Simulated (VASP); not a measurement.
OSZICAR of a VASP run on TaC:

OSZICAR:
```
       N       E                     dE             d eps       ncg     rms          rms(c)
DAV:   1    -0.131381791990E+03   -0.13138E+03   -0.87843E-05  2042   0.482E-02    0.106E-02
DAV:   2    -0.131381815247E+03   -0.23257E-04   -0.51759E-04  2112   0.133E-01    0.188E-02
DAV:   3    -0.131381778529E+03    0.36717E-04   -0.19583E-04  2000   0.874E-02    0.166E-03
DAV:   4    -0.131381778951E+03   -0.42142E-06   -0.60760E-06  1698   0.922E-03
   1 F= -.13138178E+03 E0= -.13138274E+03  d E =0.288405E-02
```

Question: Which electronic solver shows in the log?

Answer: It is blocked Davidson (ALGO = Normal, or the opening steps of other solvers). The INCAR had ALGO = Normal.

Question: Can the final energy be trusted as converged?

Answer: The calculation finished and met its thresholds. It stopped with EDIFF = 1E-6, NELM = 100 (PBE GGA, plane waves, VASP's PBE PAW potentials (set 64)).

The cell is a thin slab with vacuum, built from TaC (rock salt): (100) face.
